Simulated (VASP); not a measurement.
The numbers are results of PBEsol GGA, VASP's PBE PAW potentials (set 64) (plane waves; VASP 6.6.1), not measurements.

The input files of a VASP run:

File KPOINTS:
```
Automatic
0
Gamma
  9 9 4
```

### INCAR
```
SYSTEM = TaS2
PREC = Accurate; ENCUT = 300; LREAL = .FALSE.
LASPH = .TRUE.
EDIFF = 1E-6; NELM = 100; ALGO = Normal
LMAXMIX = 6
ISMEAR = -1; SIGMA = 0.1
GGA = PS
ISIF = 2
LWAVE = .FALSE.; LCHARG = .FALSE.
```

### POSCAR
```
TaS2
6.3209460
  0.5484550888   0.0000000000   0.0000000000
 -0.2742274653   0.4749760558   0.0000000000
  0.0000000000   0.0000000000   1.0000000000
Ta S
1 2
direct
  0.0000000000   0.0000000000   0.0000000000
  0.6666670000   0.3333330000   0.7542800000
  0.3333330000   0.6666670000   0.2457200000
```

POTCAR, in this order: Ta_pv S (PBE.64 set). Program: vasp_std.

**Question.** What will the output report for the number of irreducible k-points (NKPTS), largest plane-wave count, number of space-group operations, FFT grid (NGX, NGY, NGZ)?

**Answer.** 
```
Item                                           Value
--------------------------------------  ------------
number of irreducible k-points (NKPTS)            43
largest plane-wave count                         798
number of space-group operations                  12
FFT grid (NGX, NGY, NGZ)                20 × 20 × 36
```

The structure comes from a computed database's TaS2 entry; how it stands against other phases isn't given here. The cell was not relaxed at this level. The run is one of a series of settings (GGA = PS against the base run), some of them coarse on purpose. The electron count is odd and the run is not spin-polarised, which forces a metal.
